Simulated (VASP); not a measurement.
# EuZn3 (Pm-3m) in VASP: a series of runs, part 2 of 2

VASP 6.6.1.

## 3. Single point, PBEsol, collinear spin, typed start

This run uses another cell than the first one, of 19.97 Å³/atom, 0.984 times its volume.

File INCAR:

```
ALGO     = Fast           # electronic algorithm
EDIFF    = 1E-7           # SCF threshold, eV
ENCUT    = 520            # plane-wave cutoff, eV
GGA      = PS             # functional
ISIF     = 2              # what is computed and relaxed
ISMEAR   = 0              # smearing method
ISPIN    = 2              # spin polarisation
LASPH    = True           # aspherical terms in the spheres
LCHARG   = False          # write CHGCAR
LMAXMIX  = 6              # l up to which the mixer works
LORBIT   = 11             # projections on sites
LREAL    = False          # projectors in reciprocal space
LWAVE    = False          # write WAVECAR
MAGMOM   = 7 0 0 0        # initial moments
NBANDS   = 38             # bands
NELM     = 150            # most SCF steps
PREC     = Accurate       # precision mode
SIGMA    = 0.05           # smearing width, eV
```

File KPOINTS:

```
k-points
0
Gamma
  8 8 8
```

File POSCAR:

```
EuZn3
1.0
    4.3065341438      0.0000000000      0.0000000000
    0.0000000000      4.3065341438      0.0000000000
    0.0000000000      0.0000000000      4.3065341438
Eu Zn
1 3
Direct
    0.0000000000      0.0000000000      0.0000000000
    0.0000000000      0.5000000000      0.5000000000
    0.5000000000      0.5000000000      0.0000000000
    0.5000000000      0.0000000000      0.5000000000
```

Potentials or basis: VASP PAW PBE potentials, release 64 (Eu, Zn).

Launch:

```console
cat potpaw_PBE.64/Eu/POTCAR potpaw_PBE.64/Zn/POTCAR > POTCAR
mpirun -np 1 vasp_std > vasp.out
```

OUTCAR:

```text
EDIFF = 1E-7
   ENCUT = 520
   GGA = PS
   ISIF = 2
   ISMEAR = 0
   ISPIN = 2
   LASPH = True
   LORBIT = 11
   LREAL = False
   NELM = 150
   PREC = Accurate

 ion  position               nearest neighbor table
   1  0.000  0.000  0.000-   2 3.05   3 3.05   4 3.05   2 3.05   4 3.05   2 3.05   3 3.05   2 3.05
                             3 3.05   4 3.05   4 3.05   3 3.05
   2  0.000  0.500  0.500-   1 3.05   3 3.05   4 3.05   1 3.05   3 3.05   1 3.05   4 3.05   1 3.05
                             3 3.05   4 3.05   3 3.05   4 3.05
   3  0.500  0.500  0.000-   1 3.05   2 3.05   4 3.05   2 3.05   4 3.05   1 3.05   4 3.05   4 3.05
                             1 3.05   2 3.05   2 3.05   1 3.05
   4  0.500  0.000  0.500-   1 3.05   2 3.05   3 3.05   1 3.05   3 3.05   2 3.05   3 3.05   3 3.05
                             1 3.05   2 3.05   1 3.05   2 3.05
[... 2208 lines left out ...]
      0.00000      0.00000      0.00000         0.000000      0.000000      0.000000
      0.00000      2.15327      2.15327         0.000000      0.000000      0.000000
      2.15327      2.15327      0.00000         0.000000      0.000000      0.000000
      2.15327      0.00000      2.15327         0.000000      0.000000      0.000000
 -----------------------------------------------------------------------------------
    total drift:                                0.000000     -0.000000     -0.000000

  FREE ENERGIE OF THE ION-ELECTRON SYSTEM (eV)
  ---------------------------------------------------
  free  energy   TOTEN  =       -16.7476289526 eV

  energy  without entropy=      -16.7409884936  energy(sigma->0) =      -16.74430872

 total charge

# of ion       s       p       d       f       tot
--------------------------------------------------
    1        2.052   5.709   0.501   6.500  14.761
    2        0.697   0.316   9.710   0.000  10.723
    3        0.697   0.316   9.710   0.000  10.723
    4        0.697   0.316   9.710   0.000  10.723
--------------------------------------------------
tot          4.141   6.657  29.631   6.500  46.929

 magnetization (x)

# of ion       s       p       d       f       tot
--------------------------------------------------
    1       -0.006  -0.070   0.184   6.474   6.582
    2       -0.013   0.058   0.006   0.000   0.052
    3       -0.013   0.058   0.006   0.000   0.052
    4       -0.013   0.058   0.006   0.000   0.052
--------------------------------------------------
tot         -0.044   0.104   0.203   6.474   6.736
```

OSZICAR:

```text
N       E                     dE             d eps       ncg     rms          rms(c)
DAV:   1     0.338345106299E+03    0.33835E+03   -0.22629E+04  7104   0.551E+03
DAV:   2     0.459391676654E+02   -0.29241E+03   -0.26461E+03  6564   0.450E+02
DAV:   3    -0.987528877101E+01   -0.55814E+02   -0.54109E+02  6384   0.165E+02
[... 36 lines left out ...]
RMM:  40    -0.167476282282E+02   -0.29712E-06   -0.22662E-06  6968   0.281E-02    0.334E-03
RMM:  41    -0.167476284529E+02   -0.22472E-06   -0.16984E-06  6632   0.237E-02    0.140E-03
RMM:  42    -0.167476286232E+02   -0.17026E-06   -0.14829E-06  6660   0.207E-02    0.126E-03
RMM:  43    -0.167476287567E+02   -0.13345E-06   -0.10337E-06  6082   0.186E-02    0.678E-04
RMM:  44    -0.167476288701E+02   -0.11343E-06   -0.87345E-07  5858   0.155E-02    0.514E-04
RMM:  45    -0.167476289526E+02   -0.82495E-07   -0.62791E-07  5475   0.135E-02
   1 F= -.16747629E+02 E0= -.16744309E+02  d E =-.664046E-02  mag=     7.5013
```

Wall time 7.6 min (1 thread of Intel Xeon Platinum 8488C (Sapphire Rapids), shared host); peak memory 0.34 GiB.

What came out:

- Free energy: -16.7476 eV
- Pressure: -0.2 GPa
- Band gap on the k mesh: none (metal or under the smearing width)
- Net moment: 7.50 μB per cell
- Site moments: Eu +6.58; Zn +0.05 μB
- Valence electrons inside the program's atomic spheres: Eu 14.76; Zn 10.72

Levels at points of the mesh, in eV from the Fermi level:
Spin up:
```tsv
k point	band 28	band 29	band 30	band 31	band 32	band 33
(0.00, 0.00, 0.00)	-0.39	-0.28	0.81	0.81	0.81	3.53
(0.50, 0.00, 0.00)	-0.25	-0.25	-0.20	-0.20	1.86	3.61
(0.50, 0.50, 0.00)	-0.28	-0.26	-0.24	0.78	0.78	3.42
(0.50, 0.50, 0.50)	-0.30	-0.30	-0.09	-0.09	-0.09	-0.08
```
Spin down:
```
           k point  band 21  band 22  band 23  band 24  band 25  band 26
(0.00, 0.00, 0.00)    -0.84    -0.84     0.73     0.73     0.73     3.83
(0.50, 0.00, 0.00)    -5.11     0.30     0.30     0.50     1.02     3.40
(0.50, 0.50, 0.00)    -2.91    -2.91    -2.02     1.44     1.44     3.54
(0.50, 0.50, 0.50)    -2.83    -2.83    -1.97     0.19     0.19     0.19
```

Caveat: the PAW data sets were made with another functional, which shifts forces and pressure a little; spin-orbit coupling is left out, which moves the levels of the heavy elements; without U or exact exchange the f levels are misplaced, which can close gaps and shift moments and volumes. The state reached can hang on the start; a lower one may exist.
